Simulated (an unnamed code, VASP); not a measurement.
## Al3Ga4N7 (GaN/AlN (0001) stack, 8 and 6 bilayers, on GaN) in two plane-wave programs

Wanted: the spread between two codes on one cell, functional and k mesh. Of the first pair: The structure shown is the start of the unnamed-code relaxation below; VASP solves that cell, so the two are compared at the walk's first step.

Main program and level: unnamed code; plane waves, with VASP 6.6.1 beside it; PBE.

## (1) The structure

The cell holds 112 atoms: 32 Ga, 56 N and 24 Al. Its edges and angles: a = 6.440 Å, b = 6.440 Å, c = 35.960 Å, α = 90.0°, β = 90.0°, γ = 120.0°. It derives from GaN (wurtzite GaN). Wurtzite (0001) bilayers, 2 x 2 surface cells at the lattice constant of GaN (3.22 A): 8 of GaN and 6 of AlN, periodic; (so at first; earlier steps may have moved the atoms), displaced by a Gaussian of 0.015 A. Lattice constants are starting values near those of PBE. The structure's axis is c.

## (2) the unnamed code: relaxation, PBE

The unnamed code runs on its default PAW (the set named soft_2) files.

The two programs are compared at the cell with which this relaxation starts, whose forces are those of its first step.

input.yaml

```yaml
crystal:
  lattice:
    - [6.44, 0.0, 0.0]
    - [-3.22, 5.5772, 0.0]
    - [0.0, 0.0, 35.96]
  atoms:
    - { symbol: Ga, position: [0.16692, 0.33529, 0.01789] }
    - { symbol: "N", position: [0.16123, 0.32665, 0.07324] }
    - { symbol: Ga, position: [0.00059, 0.99593, 0.09134] }
    - { symbol: "N", position: [0.00254, 0.00708, 0.14597] }
    - { symbol: Ga, position: [0.16755, 0.33666, 0.16356] }
    - { symbol: "N", position: [0.16707, 0.33354, 0.21851] }
    - { symbol: Ga, position: [0.00257, 0.00218, 0.23652] }
    - { symbol: "N", position: [0.0024, 0.99635, 0.29124] }
    - { symbol: Ga, position: [0.16701, 0.33017, 0.30989] }
    - { symbol: "N", position: [0.16808, 0.33285, 0.36452] }
    - { symbol: Ga, position: [0.99664, 0.99601, 0.38245] }
    - { symbol: "N", position: [0.00235, 0.00031, 0.43714] }
    - { symbol: Ga, position: [0.16059, 0.33109, 0.45476] }
    - { symbol: "N", position: [0.16907, 0.33706, 0.50979] }
    - { symbol: Ga, position: [0.99947, 0.00257, 0.52776] }
    - { symbol: "N", position: [0.99845, 0.00328, 0.58251] }
    - { symbol: Al, position: [0.16397, 0.33055, 0.59915] }
    - { symbol: "N", position: [0.16866, 0.33232, 0.65256] }
    - { symbol: Al, position: [0.00204, 0.00628, 0.66915] }
    - { symbol: "N", position: [0.99932, 0.00142, 0.72231] }
    - { symbol: Al, position: [0.16664, 0.33129, 0.73797] }
    - { symbol: "N", position: [0.16896, 0.33453, 0.79108] }
    - { symbol: Al, position: [0.99968, 0.99727, 0.80667] }
    - { symbol: "N", position: [0.00168, 0.00256, 0.86114] }
    - { symbol: Al, position: [0.17244, 0.33804, 0.87723] }
    - { symbol: "N", position: [0.1651, 0.33321, 0.92987] }
    - { symbol: Al, position: [0.99979, 0.99976, 0.94668] }
    - { symbol: "N", position: [0.99969, 0.99428, 0.00031] }
    - { symbol: Ga, position: [0.16647, 0.83547, 0.01787] }
    - { symbol: "N", position: [0.16543, 0.83568, 0.07255] }
    - { symbol: Ga, position: [0.00042, 0.49841, 0.09046] }
    - { symbol: "N", position: [0.00282, 0.50512, 0.14601] }
    - { symbol: Ga, position: [0.16886, 0.83781, 0.16353] }
    - { symbol: "N", position: [0.16467, 0.83073, 0.21865] }
    - { symbol: Ga, position: [0.99935, 0.49817, 0.23558] }
    - { symbol: "N", position: [0.99983, 0.50031, 0.29127] }
    - { symbol: Ga, position: [0.163, 0.83045, 0.30903] }
    - { symbol: "N", position: [0.17005, 0.83374, 0.36361] }
    - { symbol: Ga, position: [0.0009, 0.4988, 0.38307] }
    - { symbol: "N", position: [0.99919, 0.49984, 0.43723] }
    - { symbol: Ga, position: [0.1674, 0.83347, 0.45497] }
    - { symbol: "N", position: [0.16541, 0.83185, 0.50986] }
    - { symbol: Ga, position: [0.99653, 0.49858, 0.52753] }
    - { symbol: "N", position: [0.99839, 0.4988, 0.58281] }
    - { symbol: Al, position: [0.1673, 0.8325, 0.59904] }
    - { symbol: "N", position: [0.16687, 0.83249, 0.65233] }
    - { symbol: Al, position: [0.99854, 0.49543, 0.66879] }
    - { symbol: "N", position: [0.99394, 0.49008, 0.72214] }
    - { symbol: Al, position: [0.16507, 0.83573, 0.73763] }
    - { symbol: "N", position: [0.16707, 0.83512, 0.7911] }
    - { symbol: Al, position: [0.99753, 0.49969, 0.80814] }
    - { symbol: "N", position: [0.00444, 0.50377, 0.86112] }
    - { symbol: Al, position: [0.16924, 0.83621, 0.87732] }
    - { symbol: "N", position: [0.16584, 0.83544, 0.93027] }
    - { symbol: Al, position: [0.99828, 0.50037, 0.94657] }
    - { symbol: "N", position: [0.00241, 0.50075, 0.99982] }
    - { symbol: Ga, position: [0.66576, 0.3318, 0.01766] }
    - { symbol: "N", position: [0.67017, 0.33445, 0.0727] }
    - { symbol: Ga, position: [0.49846, 0.9984, 0.09058] }
    - { symbol: "N", position: [0.49736, 0.00165, 0.1456] }
    - { symbol: Ga, position: [0.66957, 0.33592, 0.16365] }
    - { symbol: "N", position: [0.66266, 0.33005, 0.21892] }
    - { symbol: Ga, position: [0.5001, 0.99629, 0.23598] }
    - { symbol: "N", position: [0.50264, 0.0002, 0.29228] }
    - { symbol: Ga, position: [0.66912, 0.33583, 0.3092] }
    - { symbol: "N", position: [0.66367, 0.32943, 0.36316] }
    - { symbol: Ga, position: [0.50367, 0.00214, 0.38188] }
    - { symbol: "N", position: [0.50048, 0.99605, 0.43781] }
    - { symbol: Ga, position: [0.67002, 0.33784, 0.45424] }
    - { symbol: "N", position: [0.67124, 0.33583, 0.51015] }
    - { symbol: Ga, position: [0.49845, 0.00095, 0.52792] }
    - { symbol: "N", position: [0.49674, 0.99631, 0.58242] }
    - { symbol: Al, position: [0.66696, 0.33639, 0.59949] }
    - { symbol: "N", position: [0.67126, 0.33465, 0.65179] }
    - { symbol: Al, position: [0.49672, 0.9969, 0.66841] }
    - { symbol: "N", position: [0.50297, 0.99952, 0.72173] }
    - { symbol: Al, position: [0.66889, 0.33531, 0.73845] }
    - { symbol: "N", position: [0.66331, 0.33097, 0.79124] }
    - { symbol: Al, position: [0.50199, 0.00052, 0.80716] }
    - { symbol: "N", position: [0.50369, 0.99854, 0.8609] }
    - { symbol: Al, position: [0.66534, 0.33113, 0.87707] }
    - { symbol: "N", position: [0.66715, 0.33404, 0.93061] }
    - { symbol: Al, position: [0.49751, 0.99751, 0.94706] }
    - { symbol: "N", position: [0.50097, 0.00295, 0.00019] }
    - { symbol: Ga, position: [0.67279, 0.83308, 0.01711] }
    - { symbol: "N", position: [0.66756, 0.83659, 0.07365] }
    - { symbol: Ga, position: [0.50498, 0.5018, 0.09133] }
    - { symbol: "N", position: [0.49698, 0.49852, 0.14534] }
    - { symbol: Ga, position: [0.66991, 0.83692, 0.16354] }
    - { symbol: "N", position: [0.66715, 0.8322, 0.21844] }
    - { symbol: Ga, position: [0.50251, 0.50426, 0.23659] }
    - { symbol: "N", position: [0.50281, 0.50301, 0.29172] }
    - { symbol: Ga, position: [0.66749, 0.83813, 0.30919] }
    - { symbol: "N", position: [0.66676, 0.83324, 0.36456] }
    - { symbol: Ga, position: [0.50015, 0.50111, 0.38282] }
    - { symbol: "N", position: [0.49581, 0.49511, 0.4377] }
    - { symbol: Ga, position: [0.66833, 0.83525, 0.45526] }
    - { symbol: "N", position: [0.66617, 0.8339, 0.5093] }
    - { symbol: Ga, position: [0.49999, 0.50027, 0.52733] }
    - { symbol: "N", position: [0.49826, 0.49969, 0.58301] }
    - { symbol: Al, position: [0.66815, 0.83708, 0.59931] }
    - { symbol: "N", position: [0.6662, 0.82861, 0.65222] }
    - { symbol: Al, position: [0.49996, 0.49898, 0.66862] }
    - { symbol: "N", position: [0.49755, 0.49775, 0.72189] }
    - { symbol: Al, position: [0.66648, 0.83254, 0.73803] }
    - { symbol: "N", position: [0.6696, 0.83469, 0.79178] }
    - { symbol: Al, position: [0.50157, 0.50032, 0.80743] }
    - { symbol: "N", position: [0.5045, 0.50042, 0.86129] }
    - { symbol: Al, position: [0.66343, 0.8296, 0.87659] }
    - { symbol: "N", position: [0.66449, 0.83026, 0.93082] }
    - { symbol: Al, position: [0.49855, 0.49884, 0.9473] }
    - { symbol: "N", position: [0.49871, 0.49888, 0.00113] }
kpoints:
  mp_grid: { grid: [3, 3, 1] }
hamiltonian:
  xc: pbe
scf:
  occupations: { method: fermi_dirac, width: 0.025 }
output:
  forces: true
relax:
  f_tol: 0.04
  max_steps: 150
  cell: { fix: [a, b, alpha, beta, gamma] }
```

Launch:

```console
dft run input.yaml --threads 6 --pin off --max-ram 102400MiB --backend cuda --events-out ev --progress --plain --runs-dir out
```

Numbers of over 12 decimals in the logs are rounded to 6 here.

The log of the run:

```text
Engine: dft, x86_64-unknown-linux-gnu
Pseudopotentials: kind: paw
Pseudopotential: Ga, paw, valence charge 13, recommended cutoff 420 eV (normal), Ga.paw
Pseudopotential: N, paw, valence charge 5, recommended cutoff 420 eV (normal), N.paw
Pseudopotential: Al, paw, valence charge 3, recommended cutoff 420 eV (normal), Al.paw
Functional definition: PBE
  parameter kappa = 0.804
  parameter beta = 0.066725
  exchange = pbe_x(kappa = kappa, mu = beta*pi^2/3)
  correlation = pbe_c(beta = beta)
device memory: the entry about to start is reckoned to put 25.6 GiB on a device that reports 59.5 GiB free
GPU FFT provider: cuFFT
GPU libraries: cuBLAS 13.8.2, cuFFT 12.4.0, cuSOLVER 12.3.4
Crystal: 112 atoms, lattice volume = 1291.581 Å³
Basis set: ecut = 420 eV, 25309 PW (Γ), exchange–correlation on 90×90×486 points (8 copies of the dense FFT grid, shifted against one another)
Bands: 496, of which v1, the nominal top of the filled ones, is band 384 counted from 1 (383 counted from 0)
Symmetry: 1 space group operations
Space group: P1 (ITA 1), of the structure as read, at distance tolerance 1.1e-4 Å
k-points: 5 of 9 (time reversal used)
Non-local potential: Ga, projectors of the file, l = 0: 2, l = 1: 2, l = 2: 3, l = 3: 1
Non-local potential: N, projectors of the file, l = 0: 2, l = 1: 2, l = 2: 1
Non-local potential: Al, projectors of the file, l = 0: 2, l = 1: 2, l = 2: 1
PAW form: soft (Blöchl's): semilocal exchange-correlation on the pseudo side does not see the compensation charge
PAW one-centre angular grid: Ga, 590 points (default); XC on 64 Gauss nodes
PAW one-centre angular grid: N, 110 points (default); XC on 64 Gauss nodes
PAW one-centre angular grid: Al, 110 points (default); XC on 64 Gauss nodes
Initial density: superposition of atomic densities (neutral atoms: chi_scale 0, normalization atom), corrected by the library's trained network
Initial wavefunctions: pseudopotential atomic-orbital guess
GPU buffer pool allocated for 492075 grid points (all kernels)
GPU transforms: local potential and band sums: pruned to the plane-wave sphere, on 45×45×243
Functional: x = pbe(κ = 0.804, μ = 0.219515), c = pbe(β = 0.066725)
SCF iter   1: F=—  HF=-155553.484325 eV  |F-HF|=—  |Δ(HF+E_count)|=         —  Δρ=1.03e-3  dr2=7.42e-2  ethr=1.77e-3  ⟨swp⟩=6.0  Hψ=10366  notcnv=0  defer=67
preconditioner: auto → Resta (q_TF=auto, 2.502 Å⁻¹)  ε∞=4.4  [insulator: Δε(μ)=1.800 eV  Ē_g=15.506 eV  σ=0.025 eV  W_gap=1.00  n_scr=358 (ndim 8)  ℏωp=28.6 eV  f_vac=0.000  D(μ)=0.00/eV (n_scr^D=0)  ε∞_Penn≈4.4]
SCF iter   2: F=—  HF=-155553.487558 eV  |F-HF|=—  |Δ(HF+E_count)|=   3.23e-3  Δρ=6.46e-4  dr2=5.83e-2  ethr=9.66e-6  ⟨swp⟩=2.0  Hψ=3246  notcnv=0  defer=440
SCF iter   3: F=—  HF=-155553.484211 eV  |F-HF|=—  |Δ(HF+E_count)|=   3.35e-3  Δρ=3.39e-4  dr2=1.77e-2  ethr=7.59e-6  ⟨swp⟩=3.0  Hψ=2440  notcnv=0  defer=440
SCF iter   4: F=—  HF=-155553.480698 eV  |F-HF|=—  |Δ(HF+E_count)|=   3.51e-3  Δρ=2.77e-4  dr2=5.22e-3  ethr=2.30e-6  ⟨swp⟩=2.6  Hψ=4169  notcnv=0  defer=446
SCF iter   5: F=—  HF=-155553.479642 eV  |F-HF|=—  |Δ(HF+E_count)|=   1.06e-3  Δρ=1.19e-4  dr2=1.19e-3  ethr=6.80e-7  ⟨swp⟩=2.0  Hψ=3613  notcnv=0  defer=461
SCF iter   6: F=—  HF=-155553.479497 eV  |F-HF|=—  |Δ(HF+E_count)|=   1.45e-4  Δρ=4.63e-5  dr2=1.18e-4  ethr=1.55e-7  ⟨swp⟩=2.0  Hψ=2540  notcnv=0  defer=461
SCF iter   7: F=—  HF=-155553.481492 eV  |F-HF|=—  |Δ(HF+E_count)|=   1.99e-3  Δρ=1.76e-5  dr2=6.59e-6  ethr=1.54e-8  ⟨swp⟩=2.0  Hψ=3103  notcnv=0  defer=522
SCF iter   8: F=—  HF=-155553.480106 eV  |F-HF|=—  |Δ(HF+E_count)|=   1.39e-3  Δρ=1.00e-5  dr2=1.82e-6  ethr=8.58e-10  ⟨swp⟩=2.6  Hψ=4085  notcnv=0  defer=522
SCF iter   9: F=—  HF=-155553.480106 eV  |F-HF|=—  |Δ(HF+E_count)|=   2.20e-7  Δρ=4.38e-6  dr2=6.78e-7  ethr=2.37e-10  ⟨swp⟩=2.0  Hψ=3853  notcnv=0  defer=522
SCF iter  10: F=—  HF=-155553.480106 eV  |F-HF|=—  |Δ(HF+E_count)|=   5.86e-8  Δρ=1.96e-6  dr2=2.71e-7  ethr=8.83e-11  ⟨swp⟩=2.0  Hψ=3833  notcnv=0  defer=522
SCF iter  11: F=—  HF=-155553.480106 eV  |F-HF|=—  |Δ(HF+E_count)|=   3.92e-8  Δρ=6.56e-7  dr2=1.35e-7  ethr=3.53e-11  ⟨swp⟩=2.0  Hψ=3545  notcnv=0  defer=522
SCF iter  12: F=-155553.480105 eV  HF=-155553.480106 eV  |F-HF|=4.09e-8  |Δ(HF+E_count)|=   1.77e-8  Δρ=5.53e-7  dr2=4.15e-8  ethr=1.30e-11  ⟨swp⟩=3.0  Hψ=6246  notcnv=0
SCF 1 converged in 12 iterations: F = -155553.480105 eV  dr2 = 4.15e-8
  greatest PAW one-centre occupation: 0.995 electrons in one spin orbital (limit 2), on the Ga atom at site 28 (counted from 0), in its partial waves of l = 2
[...]
- { symbol: Ga, position: [0.000255994, 3.910419976012612e-5, 0.236208] }
    - { symbol: N, position: [0.00023171, 1.000020, 0.291629] }
    - { symbol: Ga, position: [0.166893, 0.333357, 0.309324] }
    - { symbol: N, position: [0.166891, 0.333343, 0.364745] }
    - { symbol: Ga, position: [1.000236, 1.000010, 0.382438] }
    - { symbol: N, position: [0.000216292, -2.049580754608342e-6, 0.437866] }
    - { symbol: Ga, position: [0.166904, 0.333355, 0.455552] }
    - { symbol: N, position: [0.166870, 0.333300, 0.510981] }
    - { symbol: Ga, position: [1.000198, -4.023821440852997e-5, 0.528754] }
    - { symbol: N, position: [1.000212, -3.596646789440863e-5, 0.584296] }
    - { symbol: Al, position: [0.166879, 0.333298, 0.599861] }
    - { symbol: N, position: [0.166887, 0.333293, 0.653196] }
    - { symbol: Al, position: [0.000215448, -2.0482006285027194e-5, 0.669033] }
    - { symbol: N, position: [1.000211, -4.924631353546311e-5, 0.722326] }
    - { symbol: Al, position: [0.166895, 0.333305, 0.738158] }
    - { symbol: N, position: [0.166889, 0.333310, 0.791447] }
    - { symbol: Al, position: [1.000224, 0.999966, 0.807278] }
    - { symbol: N, position: [0.000260024, -1.0051755403373467e-5, 0.860569] }
    - { symbol: Al, position: [0.166891, 0.333308, 0.876402] }
    - { symbol: N, position: [0.166921, 0.333341, 0.929690] }
    - { symbol: Al, position: [1.000253, 0.999988, 0.945492] }
    - { symbol: N, position: [1.000255, 1.000008, -0.00111681] }
    - { symbol: Ga, position: [0.166921, 0.833339, 0.016883] }
    - { symbol: N, position: [0.166928, 0.833351, 0.072280] }
    - { symbol: Ga, position: [0.000269929, 0.500033, 0.089976] }
    - { symbol: N, position: [0.000245943, 0.500012, 0.145395] }
    - { symbol: Ga, position: [0.166925, 0.833350, 0.163091] }
    - { symbol: N, position: [0.166921, 0.833363, 0.218513] }
    - { symbol: Ga, position: [1.000245, 0.500022, 0.236204] }
    - { symbol: N, position: [1.000229, 0.500004, 0.291627] }
    - { symbol: Ga, position: [0.166894, 0.833341, 0.309322] }
    - { symbol: N, position: [0.166894, 0.833334, 0.364748] }
    - { symbol: Ga, position: [0.000228487, 0.500005, 0.382442] }
    - { symbol: N, position: [1.000215, 0.499992, 0.437865] }
    - { symbol: Ga, position: [0.166889, 0.833337, 0.455553] }
    - { symbol: N, position: [0.166885, 0.833319, 0.510979] }
    - { symbol: Ga, position: [1.000196, 0.499977, 0.528745] }
    - { symbol: N, position: [1.000215, 0.499973, 0.584298] }
    - { symbol: Al, position: [0.166888, 0.833319, 0.599866] }
    - { symbol: N, position: [0.166896, 0.833307, 0.653198] }
    - { symbol: Al, position: [1.000213, 0.499973, 0.669036] }
    - { symbol: N, position: [1.000219, 0.499961, 0.722329] }
    - { symbol: Al, position: [0.166900, 0.833314, 0.738157] }
    - { symbol: N, position: [0.166879, 0.833297, 0.791447] }
    - { symbol: Al, position: [1.000229, 0.499968, 0.807281] }
    - { symbol: N, position: [0.000247154, 0.499988, 0.860568] }
    - { symbol: Al, position: [0.166900, 0.833310, 0.876405] }
    - { symbol: N, position: [0.166924, 0.833324, 0.929692] }
    - { symbol: Al, position: [1.000256, 0.499999, 0.945499] }
[...]
- { symbol: Ga, position: [0.666948, 0.333360, 0.016885] }
[...]
- { symbol: Ga, position: [0.500258, 0.999999, 0.089973] }
[...]
- { symbol: Ga, position: [0.666918, 0.333353, 0.163090] }
[...]
- { symbol: Ga, position: [0.500264, 1.000034, 0.236208] }
[...]
- { symbol: Ga, position: [0.666886, 0.333340, 0.309322] }
[...]
- { symbol: Ga, position: [0.500226, 1.1416835481588357e-6, 0.382439] }
[...]
- { symbol: Ga, position: [0.666872, 0.333322, 0.455553] }
[...]
- { symbol: Ga, position: [0.500212, -1.6317462448223134e-5, 0.528748] }
[...]
- { symbol: Al, position: [0.666866, 0.333292, 0.599863] }
[...]
- { symbol: Al, position: [0.500201, 0.999962, 0.669040] }
[...]
- { symbol: Al, position: [0.666902, 0.333306, 0.738157] }
[...]
- { symbol: Al, position: [0.500224, -3.081310250958897e-5, 0.807275] }
[...]
- { symbol: Al, position: [0.666900, 0.333308, 0.876405] }
[...]
- { symbol: Al, position: [0.500249, 1.000007, 0.945497] }
[...]
- { symbol: Ga, position: [0.666912, 0.833331, 0.016884] }
[...]
- { symbol: Ga, position: [0.500255, 0.500012, 0.089971] }
[...]
- { symbol: Ga, position: [0.666923, 0.833348, 0.163092] }
[...]
- { symbol: Ga, position: [0.500250, 0.500023, 0.236207] }
[...]
- { symbol: Ga, position: [0.666899, 0.833336, 0.309324] }
[...]
- { symbol: Ga, position: [0.500221, 0.500001, 0.382438] }
[...]
- { symbol: Ga, position: [0.666880, 0.833323, 0.455550] }
    - { symbol: N, position: [0.666881, 0.833316, 0.510977] }
    - { symbol: Ga, position: [0.500204, 0.499981, 0.528744] }
    - { symbol: N, position: [0.500214, 0.499980, 0.584292] }
    - { symbol: Al, position: [0.666879, 0.833313, 0.599861] }
    - { symbol: N, position: [0.666882, 0.833308, 0.653193] }
    - { symbol: Al, position: [0.500206, 0.499985, 0.669038] }
    - { symbol: N, position: [0.500219, 0.499965, 0.722328] }
    - { symbol: Al, position: [0.666891, 0.833308, 0.738156] }
    - { symbol: N, position: [0.666897, 0.833307, 0.791447] }
    - { symbol: Al, position: [0.500218, 0.499960, 0.807277] }
    - { symbol: N, position: [0.500240, 0.499974, 0.860566] }
    - { symbol: Al, position: [0.666892, 0.833316, 0.876396] }
    - { symbol: N, position: [0.666915, 0.833325, 0.929690] }
    - { symbol: Al, position: [0.500251, 0.499987, 0.945492] }
    - { symbol: N, position: [0.500255, 0.499991, -0.00111553] }
```

The job ended after 20 s (1 × NVIDIA H100 80GB HBM3 with 6 threads of AMD EPYC 7R13 (Zen 3), shared host; peak memory 1.5 GiB).

(Continued in part 2 of 2.)

[Lines on the potential files, build, host, timing and source positions are cut from VASP's logs without a mark.]

[Logs are printed without paths, hosts, clocks, repeated set-up lines and the standing remarks that a program may print on its own settings, such as how far it seeks lower states.]

[Hosts, paths, dates, database ids (printed as entryN), source tags and the programs' standing remarks are cut or masked in the printed files.]

[VASP runs that did not converge can be left out without a line of their own.]
